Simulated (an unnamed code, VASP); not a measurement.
**Cross-check of KScTe2 (CuAu-ordered zincblende type (invented)) between VASP and the unnamed code**

Aim: how closely do two programs agree when they are given the same cell, functional and k mesh? The cell is generated by rule, not measured, and may not be a known phase. The cell is taken from a series of runs on this material, whose earlier steps may have relaxed, scaled, displaced or heated it; both programs get it as it stands.

Method: plane waves, with VASP 6.6.1 beside it; LDA, in the unnamed code.

**1. Starting point**

Symmetry: P-4m2, No. 115, tetragonal system. The conventional cell has a = 4.533 Å, b = 4.533 Å, c = 7.972 Å, α = 90.00°, β = 90.00°, γ = 90.00°. Nearest to K lie 4 Te at 3.34 Å. Nearest to Sc lie 4 Te at 2.74 Å. Nearest to Te lie 2 Sc at 2.74 Å and 2 K at 3.34 Å. Farther neighbours and most contacts between anions are not listed.

As a file:

```xyz
4
Lattice="4.5326 0.0000 0.0000 0.0000 4.5326 0.0000 0.0000 0.0000 7.9721" Properties=species:S:1:pos:R:3 pbc="T T T"
K     0.0000    0.0000    0.0000
Sc    2.2663    2.2663    3.9860
Te    0.0000    2.2663    2.4467
Te    2.2663    0.0000    5.5254
```

**2. VASP: relaxation of cell and atoms, LDA**

The relaxed volume is the usual yardstick between codes: in a stiff, nearly cubic crystal its relative difference is about their pressure difference at one cell divided by the bulk modulus.

Lines of VASP's logs that name or quote its potential files are left out.

Contents of INCAR:

```
SYSTEM = KScTe2
PREC = Accurate
ENCUT = 500
EDIFF = 1E-07
NELM = 120
ISMEAR = 0
SIGMA = 0.02
LREAL = .FALSE.
ALGO = Normal
GGA = PW92
NBANDS = 22
LASPH = .TRUE.
LORBIT = 11
LWAVE = .FALSE.
LCHARG = .FALSE.
ISIF = 3
IBRION = 2
NSW = 80
EDIFFG = -0.005
GGA_COMPAT = .FALSE.
NELMIN = 4
EFERMI = MIDGAP
KPAR = 2
```

Contents of POSCAR:

```
KScTe2
1.0
    4.5326380000      0.0000000000      0.0000000000
    0.0000000000      4.5326380000      0.0000000000
    0.0000000000      0.0000000000      7.9720920000
K Sc Te
1 1 2
Direct
    0.0000000000      0.0000000000      0.0000000000
    0.5000000000      0.5000000000      0.5000000000
    0.0000000000      0.5000000000      0.3069027553
    0.5000000000      0.0000000000      0.6930972447
```

Contents of KPOINTS:

```
Automatic mesh
0
Gamma
6 6 4
0 0 0
```

Potentials, in the order of the species: K_sv, Sc_sv and Te (LDA family, release 64).

Launch:

```
$ mpirun -np 2 vasp_std
```

Numbers of over 12 decimals in the logs are rounded to 6 here.

The program printed:

```text
[banner, memory and clock lines left out]
running    2 mpi-ranks, on    1 nodes
 distrk:  each k-point on    1 cores,    2 groups
 distr:  one band on    1 cores,    1 groups

 POSCAR found type information on POSCAR K ScTe
 POSCAR found :  3 types and       4 ions
|                                                                             |
|               ----> ADVICE to this user running VASP <----                  |
|                                                                             |
|     You enforced a specific xc type in the INCAR file but a different       |
|     [... a line on the potential file left out ...]
|     I HOPE YOU KNOW WHAT YOU ARE DOING!                                     |
|                                                                             |

 LDA part: xc-table for (Slater(with rela. corr.)+PW92), standard interpolation
 POSCAR, INCAR and KPOINTS ok, starting setup
 FFT: planning ... GRIDC
 FFT: planning ... GRID_SOFT
 FFT: planning ... GRID
 WAVECAR not read
 entering main loop
       N       E                     dE             d eps       ncg     rms          rms(c)
DAV:   1     0.314748755790E+03    0.31475E+03   -0.12873E+04  1376   0.122E+03
DAV:   2     0.837605959175E+01   -0.30637E+03   -0.29666E+03  1578   0.377E+02
DAV:   3    -0.199890684214E+02   -0.28365E+02   -0.27137E+02  2088   0.110E+02
DAV:   4    -0.214582960178E+02   -0.14692E+01   -0.14645E+01  2228   0.231E+01
DAV:   5    -0.215197744339E+02   -0.61478E-01   -0.61416E-01  1924   0.452E+00    0.873E+00
DAV:   6    -0.194785139015E+02    0.20413E+01   -0.57879E+00  2000   0.226E+01    0.444E+00
DAV:   7    -0.194096230522E+02    0.68891E-01   -0.49601E-01  2054   0.601E+00    0.288E+00
DAV:   8    -0.193658309738E+02    0.43792E-01   -0.18684E-01  1910   0.358E+00    0.827E-01
DAV:   9    -0.193647325591E+02    0.10984E-02   -0.51534E-02  2012   0.299E+00    0.537E-01
DAV:  10    -0.193614163415E+02    0.33162E-02   -0.10586E-02  2040   0.137E+00    0.156E-01
DAV:  11    -0.193617197957E+02   -0.30345E-03   -0.92341E-04  2124   0.171E-01    0.814E-02
DAV:  12    -0.193617851948E+02   -0.65399E-04   -0.46307E-04  1856   0.219E-01    0.329E-02
DAV:  13    -0.193617897729E+02   -0.45781E-05   -0.10143E-04  1990   0.126E-01    0.246E-02
DAV:  14    -0.193617826520E+02    0.71209E-05   -0.28338E-05  1962   0.705E-02    0.655E-03
DAV:  15    -0.193617828213E+02   -0.16937E-06   -0.29433E-06  2330   0.115E-02    0.260E-03
DAV:  16    -0.193617828311E+02   -0.97330E-08   -0.11056E-07  1272   0.305E-03
   1 F= -.19361783E+02 E0= -.19361783E+02  d E =-.193618E+02
[...]
2 F= -.19361938E+02 E0= -.19361938E+02  d E =-.155424E-03
[...]
3 F= -.19361942E+02 E0= -.19361942E+02  d E =-.159152E-03
[...]
4 F= -.19362009E+02 E0= -.19362009E+02  d E =-.667407E-04
[...]
5 F= -.19362087E+02 E0= -.19362087E+02  d E =-.145267E-03
 curvature:  -3.17 expect dE=-0.368E-04 dE for cont linesearch -0.762E-07
 trial: gam= 0.24988 g(F)=  0.102E-07 g(S)=  0.116E-04 ort =-0.143E-05 (trialstep = 0.166E+01)
 search vector abs. value=  0.162E-04
 bond charge predicted
       N       E                     dE             d eps       ncg     rms          rms(c)
DAV:   1    -0.193621342721E+02   -0.47073E-04   -0.33358E-03  1628   0.718E-01    0.389E-02
DAV:   2    -0.193621141386E+02    0.20133E-04   -0.10473E-04  2068   0.131E-01    0.221E-02
DAV:   3    -0.193621035973E+02    0.10541E-04   -0.12343E-05  2014   0.435E-02    0.109E-02
DAV:   4    -0.193621011696E+02    0.24277E-05   -0.44187E-06  2182   0.270E-02    0.295E-03
DAV:   5    -0.193621011471E+02    0.22480E-07   -0.28557E-07  1380   0.448E-03
   6 F= -.19362101E+02 E0= -.19362101E+02  d E =-.138966E-04
 trial-energy change:   -0.000014  1 .order   -0.000015   -0.000019   -0.000011
 step:   3.8185(harm=  3.8185)  dis= 0.00128  next Energy=   -19.362109 (dE=-0.215E-04)
 reached required accuracy - stopping structural energy minimisation
```

From OUTCAR (step 2):

```text
ion  position               nearest neighbor table
   1  0.000  0.000  0.000-   3 3.34   4 3.34   3 3.34   4 3.34
   2  0.500  0.500  0.500-   3 2.74   4 2.74   4 2.74   3 2.74
   3  0.000  0.500  0.307-   2 2.74   2 2.74   1 3.34   1 3.34
   4  0.500  0.000  0.693-   2 2.74   2 2.74   1 3.34   1 3.34

  LATTYP: Found a simple tetragonal cell.
 ALAT       =     4.5326380000
 C/A-ratio  =     1.7588194778

 Subroutine GETGRP returns: Found  8 space group operations
 (whereof  8 operations were pure point group operations)

The static configuration has the point symmetry D_2d.

 Found     30 irreducible k-points:

   k-points           NKPTS =     30   k-points in BZ     NKDIM =     30   number of bands    NBANDS=     22

   dimension x,y,z NGX =    36 NGY =   36 NGZ =   60
   dimension x,y,z NGXF=    72 NGYF=   72 NGZF=  120

   ENCUT  =  500.0 eV  36.75 Ry    6.06 a.u.   8.26  8.26 14.53*2*pi/ulx,y,z

   NELECT =      32.0000    total number of electrons

 k-points in reciprocal lattice and weights: Automatic mesh
   0.00000000  0.00000000  0.00000000       0.007
   0.16666667  0.00000000  0.00000000       0.028
   0.33333333  0.00000000  0.00000000       0.028
   0.50000000  0.00000000  0.00000000       0.014
   0.16666667  0.16666667  0.00000000       0.028
   0.33333333  0.16666667  0.00000000       0.056
   0.50000000  0.16666667  0.00000000       0.028
   0.33333333  0.33333333  0.00000000       0.028
   0.50000000  0.33333333  0.00000000       0.028
[...]
0.50000000  0.33333333  0.50000000       0.028
   0.50000000  0.50000000  0.50000000       0.007

 average (electrostatic) potential at core
       1 -35.2275       2 -49.4960       3 -92.3554       4 -92.3554

 E-fermi :   1.8996

 k-point     1 :       0.0000    0.0000    0.0000
  band No.  band energies     occupation
    ...
     12      -0.0849      2.00000
     13      -0.0849      2.00000
     14      -0.0799      2.00000
     15       1.0246      2.00000
     16       1.0246      2.00000
     17       3.1666      0.00000
     18       3.3560      0.00000
     19       3.6909      0.00000
     20       3.8744      0.00000
     21       4.9524      0.00000
    ...

 k-point     2 :       0.1667    0.0000    0.0000
  band No.  band energies     occupation
    ...
     12      -0.4310      2.00000
     13      -0.0527      2.00000
     14      -0.0449      2.00000
     15       0.6061      2.00000
     16       1.0181      2.00000
     17       3.2067      0.00000
     18       3.4312      0.00000
     19       3.7240      0.00000
     20       4.1242      0.00000
     21       4.8387      0.00000
    ...

 k-point     3 :       0.3333    0.0000    0.0000
  band No.  band energies     occupation
    ...
     12      -0.5679      2.00000
     13      -0.3139      2.00000
     14       0.0137      2.00000
     15       0.2490      2.00000
     16       1.0027      2.00000
     17       3.2111      0.00000
     18       3.6466      0.00000
     19       3.7235      0.00000
     20       4.2499      0.00000
     21       4.6423      0.00000
    ...

  Total       -0.0116500     -0.0116500      0.0160137      0.0000000      0.0000000     -0.0000000
  in kB       -0.1140513     -0.1140513      0.1567708      0.0000000      0.0000000     -0.0000000
  external PRESSURE =      -0.0237773 kB  Pullay stress =       0.0000000 kB

  energy-cutoff  :      500.00
  volume of cell :      163.66
      direct lattice vectors                 reciprocal lattice vectors
     4.529143296  0.000000000 -0.000000000     0.220792308  0.000000000  0.000000000
     0.000000000  4.529143296  0.000000000     0.000000000  0.220792308  0.000000000
    -0.000000000  0.000000000  7.978205661     0.000000000  0.000000000  0.125341467

 POSITION                                       TOTAL-FORCE (eV/Angst)
 -----------------------------------------------------------------------------------
     -0.00000      0.00000      0.00000        -0.000000      0.000000      0.000000
      2.26457      2.26457      3.98910         0.000000      0.000000      0.000000
      4.52914      2.26457      2.44021        -0.000000      0.000000      0.002698
      2.26457      0.00000      5.53799         0.000000      0.000000     -0.002698
 -----------------------------------------------------------------------------------
    total drift:                                0.000000      0.000000      0.000000

  FREE ENERGIE OF THE ION-ELECTRON SYSTEM (eV)
  ---------------------------------------------------
  free  energy   TOTEN  =       -19.3621011471 eV

  energy  without entropy=      -19.3621011471  energy(sigma->0) =      -19.36210115

 reached required accuracy - stopping structural energy minimisation

 total charge
# of ion       s       p       d       tot
------------------------------------------
    1        1.964   5.562   0.034   7.560
    2        2.222   6.128   1.058   9.408
    3        1.354   2.153   0.007   3.514
    4        1.354   2.153   0.007   3.514
--------------------------------------------------
tot          6.893  15.997   1.106  23.996

[... 3 further parts left out ...]
```

CONTCAR:

```
KScTe2
   1.00000000000000
     4.5291432959334132    0.0000000000000000   -0.0000000000000000
     0.0000000000000000    4.5291432959334132    0.0000000000000000
    -0.0000000000000000    0.0000000000000000    7.9782056611447256
  K               Sc              Te
     1     1     2
Direct
     0.0000000000000000    0.0000000000000000    0.0000000000000000
     0.5000000000000000    0.5000000000000000    0.5000000000000000
     1.0000000000000000    0.5000000000000000    0.3058599417075193
     0.5000000000000000    0.0000000000000000    0.6941400582924806
```

The run keeps the 8 symmetry operations of its start, so it cannot find a distortion of lower symmetry.

**3. The unnamed code: relaxation of cell and atoms, LDA**

The unnamed code runs on its default PAW (the set named soft_2) files.

The same cell, functional (in two slightly different forms), mesh and smearing now go to the unnamed code, which takes its cutoff from its data sets.

Contents of input.yaml:

```yaml
crystal:
  lattice:
    - [4.5326382854, 0.0, 0.0]
    - [0.0, 4.5326382854, 0.0]
    - [0.0, 0.0, 7.972091508]
  atoms:
    - { symbol: K, position: [0.0, 0.0, 0.0] }
    - { symbol: Sc, position: [0.5, 0.5, 0.5] }
    - { symbol: Te, position: [0.0, 0.5, 0.3069027605] }
    - { symbol: Te, position: [0.5, 0.0, 0.6930972395] }
kpoints:
  mp_grid: { grid: [6, 6, 4] }
hamiltonian:
  xc: lda
scf:
  occupations: { method: gaussian, width: 0.02 }
output:
  forces: true
  stress: true
  eigenvalues: true
relax:
  adjacent_minimum: "off"
  f_tol: 0.005
  max_steps: 80
  cell: { stress_tol: 0.05 }
```

Launch:

```
$ dft run input.yaml --threads 2 --pin off --max-ram 5120MiB --backend cpu --events-out ev --progress --plain --runs-dir out
```

The program printed:

```text
Engine: dft, aarch64-unknown-linux-gnu
Pseudopotentials: kind: paw
Pseudopotential: K, paw, valence charge 9, recommended cutoff 420 eV (normal), K.paw
Pseudopotential: Sc, paw, valence charge 11, recommended cutoff 420 eV (normal), Sc.paw
Pseudopotential: Te, paw, valence charge 16, recommended cutoff 420 eV (normal), Te.paw
Functional definition: SPW92
  exchange = slater_x
  correlation = pw_c
Crystal: 4 atoms, lattice volume = 163.785 Å³
Basis set: ecut = 420 eV, 3235 PW (Γ)
Bands: 32, of which v1, the nominal top of the filled ones, is band 26 counted from 1 (25 counted from 0)
Symmetry: 8 space group operations
Space group: P-4m2 (ITA 115), of the structure as read, at distance tolerance 5.5e-5 Å
k-points: 30 of 144 (time reversal used)
Non-local potential: K, projectors of the file, l = 0: 3, l = 1: 2, l = 2: 2
Non-local potential: Sc, projectors of the file, l = 0: 3, l = 1: 2, l = 2: 3, l = 3: 1
Non-local potential: Te, projectors of the file, l = 0: 2, l = 1: 2, l = 2: 2, l = 3: 2
PAW form: soft (Blöchl's): semilocal exchange-correlation on the pseudo side does not see the compensation charge
PAW frozen core: K, regenerated for the run's functional, and the local potential with it (the file was generated under x = pbe(κ = 0.804, μ = 0.219515), c = pbe(β = 0.066725))
PAW frozen core: Sc, regenerated for the run's functional, and the local potential with it (the file was generated under x = pbe(κ = 0.804, μ = 0.219515), c = pbe(β = 0.066725))
PAW frozen core: Te, regenerated for the run's functional, and the local potential with it (the file was generated under x = pbe(κ = 0.804, μ = 0.219515), c = pbe(β = 0.066725))
PAW one-centre angular grid: K, 110 points (default); XC on 64 Gauss nodes
PAW one-centre angular grid: Sc, 590 points (default); XC on 64 Gauss nodes
PAW one-centre angular grid: Te, 590 points (default); XC on 64 Gauss nodes
Initial density: superposition of atomic densities (neutral atoms: chi_scale 0, normalization atom), corrected by the library's trained network
Initial wavefunctions: pseudopotential atomic-orbital guess
Functional: x = slater, c = lda
SCF iter   1: F=—  HF=-17243.574307 eV  |F-HF|=—  |Δ(HF+E_count)|=         —  Δρ=4.36e-3  dr2=2.07e-2  ethr=1.77e-3  ⟨swp⟩=7.8  Hψ=4656  notcnv=0
preconditioner: auto → Resta (q_TF=auto, 2.253 Å⁻¹)  ε∞=3.3  [insulator: Δε(μ)=1.731 eV  Ē_g=8.884 eV  σ=0.020 eV  W_gap=1.00  n_scr=36 (ndim 8)  ℏωp=13.6 eV  f_vac=0.185  D(μ)=0.00/eV (n_scr^D=0)  ε∞_Penn≈3.3]
SCF iter   2: F=—  HF=-17243.569272 eV  |F-HF|=—  |Δ(HF+E_count)|=   5.03e-3  Δρ=2.36e-3  dr2=5.97e-3  ethr=3.98e-5  ⟨swp⟩=2.7  Hψ=1662  notcnv=0  defer=39
SCF iter   3: F=—  HF=-17243.569264 eV  |F-HF|=—  |Δ(HF+E_count)|=   7.75e-6  Δρ=1.09e-3  dr2=4.41e-3  ethr=1.15e-5  ⟨swp⟩=2.3  Hψ=1723  notcnv=0  defer=39
SCF iter   4: F=—  HF=-17243.568665 eV  |F-HF|=—  |Δ(HF+E_count)|=   6.00e-4  Δρ=2.40e-4  dr2=1.96e-4  ethr=8.47e-6  ⟨swp⟩=2.0  Hψ=1242  notcnv=0  defer=39
SCF iter   5: F=—  HF=-17243.568702 eV  |F-HF|=—  |Δ(HF+E_count)|=   3.69e-5  Δρ=6.29e-5  dr2=1.25e-5  ethr=3.77e-7  ⟨swp⟩=3.0  Hψ=1817  notcnv=0  defer=39
SCF iter   6: F=—  HF=-17243.568711 eV  |F-HF|=—  |Δ(HF+E_count)|=   9.30e-6  Δρ=3.02e-5  dr2=1.91e-6  ethr=2.41e-8  ⟨swp⟩=2.0  Hψ=1686  notcnv=0  defer=39
SCF iter   7: F=—  HF=-17243.568711 eV  |F-HF|=—  |Δ(HF+E_count)|=   2.01e-7  Δρ=7.04e-6  dr2=1.22e-7  ethr=3.67e-9  ⟨swp⟩=2.0  Hψ=1671  notcnv=0  defer=39
SCF iter   8: F=-17243.568711 eV  HF=-17243.568711 eV  |F-HF|=1.70e-9  |Δ(HF+E_count)|=   1.05e-7  Δρ=2.36e-6  dr2=8.61e-9  ethr=1.92e-10  ⟨swp⟩=9.6  Hψ=3893  notcnv=0
SCF 1 converged in 8 iterations: F = -17243.568711 eV  dr2 = 8.61e-9
  greatest PAW one-centre occupation: 0.999 electrons in one spin orbital (limit 2), on the Te atom at site 3 (counted from 0), in its partial waves of l = 2
relax step   1: F+E_penalty+E_count = -17243.56871127 eV  Δ(F+E_penalty+E_count) = +0.000e0 eV  max|allowed force component| = 3.067e-2 eV/Å  Δτ_max = 0.0000 Å  P = -0.047 GPa  Ω = 163.785 Å³  (8 SCF iters, dr2 threshold 1.00e-7 eV, accepted)
[...]
relax step   2: F+E_penalty+E_count = -17243.56904486 eV  Δ(F+E_penalty+E_count) = -3.336e-4 eV  max|allowed force component| = 2.254e-3 eV/Å  Δτ_max = 0.0071 Å  P = -0.054 GPa  Ω = 163.470 Å³  energy of the carried Pulay correction = +2.968e-5 eV  (5 SCF iters, dr2 threshold 5.88e-8 eV, accepted)
[...]
relax step   3: F+E_penalty+E_count = -17243.56914695 eV  Δ(F+E_penalty+E_count) = -1.021e-4 eV  max|allowed force component| = 1.935e-3 eV/Å  Δτ_max = 0.0017 Å  P = -0.008 GPa  Ω = 163.122 Å³  energy of the carried Pulay correction = +6.265e-5 eV  (6 SCF iters, dr2 threshold 8.63e-9 eV, accepted)
[...]
relax step   4: F+E_penalty+E_count = -17243.56907802 eV  Δ(F+E_penalty+E_count) = +6.893e-5 eV  max|allowed force component| = 1.938e-3 eV/Å  Δτ_max = 0.0000 Å  P = -0.008 GPa  Ω = 163.122 Å³  stress off target by 1.27e-2 GPa  SCF on the basis re-selected at this cell (its energy is not comparable with the rows above)  (5 SCF iters)
basis re-selected at this cell: Δ(F+E_penalty+E_count) = +6.893e-5 eV, ΔP = -0.000 GPa vs the last step (what re-selecting the basis moved, of the pressure what is left beyond the Pulay correction that the steps carried, after the strain that the cell walked since its last selection, with what the two solves' SCF thresholds leave and, on support functions, any second-order correction that the steps lacked; it is no m [...]
SCF converged after 5 iterations
Free energy (F): -17243.569078 eV
Harris-Foulkes:  -17243.569078 eV  (|F-HF|=1.09e-11)
Internal energy: -17243.569078 eV  (E = F + TS)
E sigma→0 (E₀):  -17243.569078 eV
Fermi energy:    4.693967 eV
--- Per-component energies (eV) ---
  E_band       = -951.690868
  E_kinetic    = 879.564577
  E_local      = -5425.566769  (includes V_loc(G=0)·N_el)
  E_nonlocal   = -506.885122
  E_hartree    = 2759.121546
  E_xc         = -484.184627
  E_vxc        = -502.361842  (∫ρ·V_xc dr)
  E_paw        = -10673.855314  (= ΣΔE_a)
  E_vpaw       = -914.684259  (= ΣTr[D̂ρ^β])
  E_aug_tail   = -0.000413  (compensation charges beyond the density's cutoff)
  E_ewald      = -3793.682701
  E_core_change = 1.919745  (= ΣΔE_core)
  E_smearing   = -0.000000  (= −TS)
  E_closure    = 0.000000  (closes the sum)
  Σ components = -17243.569078   (vs F -17243.569078, Δ=0.00e0)
--- Forces (eV/Å), atoms counted from 1 ---
  atom   1  K      0.00000000     0.00000000    -0.00000000
  atom   2  Sc    -0.00000000    -0.00000000     0.00000000
  atom   3  Te    -0.00000000    -0.00000000     0.00193782
  atom   4  Te    -0.00000000    -0.00000000    -0.00193782
  max |Σ_I F_I| component: 1.80e-16 eV/Å
--- Stress (GPa, compression-positive) ---
       -0.012699       0.000000      -0.000000
        0.000000      -0.012699      -0.000000
       -0.000000      -0.000000       0.001914
  P = ⅓ Tr σ = -0.0078 GPa (-0.078 kbar)
--- Band table (eV; the first three rows and the last of 30) ---
  k-point 0: bands = [... 22 lower, 2.7015, 2.7070, 3.8143, 3.8143, 5.9671, 6.1590, 6.4726, 6.6691, ... 2 higher]
  k-point 1: bands = [... 22 lower, 2.7032, 2.7032, 3.8070, 3.8070, 5.9501, 6.1592, 6.3286, 7.2722, ... 2 higher]
  k-point 2: bands = [... 22 lower, 2.7049, 2.7049, 3.7997, 3.7997, 5.9199, 6.1595, 6.3603, 7.8535, ... 2 higher]
  k-point 29: bands = [... 22 lower, 2.3171, 3.0631, 3.0631, 3.1323, 5.5833, 5.5833, 6.1765, 6.2869, ... 2 higher]
--- Relaxed structure (3 steps of the walk, 3 accepted, 1 SCFs on fresh bases) ---
  F+E_penalty+E_count = -17243.56907802 eV   max|allowed force component| = 1.938e-3 eV/Å   (the final SCF, on the basis selected at the relaxed cell)
  cell:  # Å, volume = 163.1217 Å³
    - [4.523474, 0, 0]
    - [0, 4.523474, 0.0]
    - [0, 0.0, 7.972005]
  atoms:
    - { symbol: K, position: [0, 0, 0] }
    - { symbol: Sc, position: [0.5, 0.5, 0.5] }
    - { symbol: Te, position: [0, 0.5, 0.305795] }
    - { symbol: Te, position: [0.5, 0, 0.694205] }
```

Wall time 25 s (2 threads of Arm Neoverse V2, shared host); peak memory 0.46 GiB.

**4. Comparison**

Known differences besides the potentials themselves: the data sets hold 52 valence electrons in the unnamed code (on its default PAW (the set named soft_2) files) and 32 in VASP; the cutoff is 420 eV in the unnamed code and 500 eV in VASP; VASP's log shows a relativistic correction to its local exchange, the unnamed code's none; the unnamed code adds a Pulay correction to the stress that steers its cell, VASP none. Total energies have different zeros and are not compared.

Both answers:

| quantity | unnamed code | VASP | difference |
| --- | --- | --- | --- |
| volume (Å³) | 163.12 | 163.66 | -0.33 % |
| edge a after relaxation, in the typed setting (Å) | 4.524 | 4.529 | -0.12 % |
| edge c after relaxation, in the typed setting (Å) | 7.972 | 7.978 | -0.08 % |

(Continued in part 2 of 2.)

[Lines on the potential files, build, host, timing and source positions are cut from VASP's logs without a mark.]

[Logs are printed without paths, hosts, clocks, repeated set-up lines and the standing remarks that a program may print on its own settings, such as how far it seeks lower states.]

[Hosts, paths, dates, database ids (printed as entryN), source tags and the programs' standing remarks are cut or masked in the printed files.]

[VASP runs that did not converge can be left out without a line of their own.]
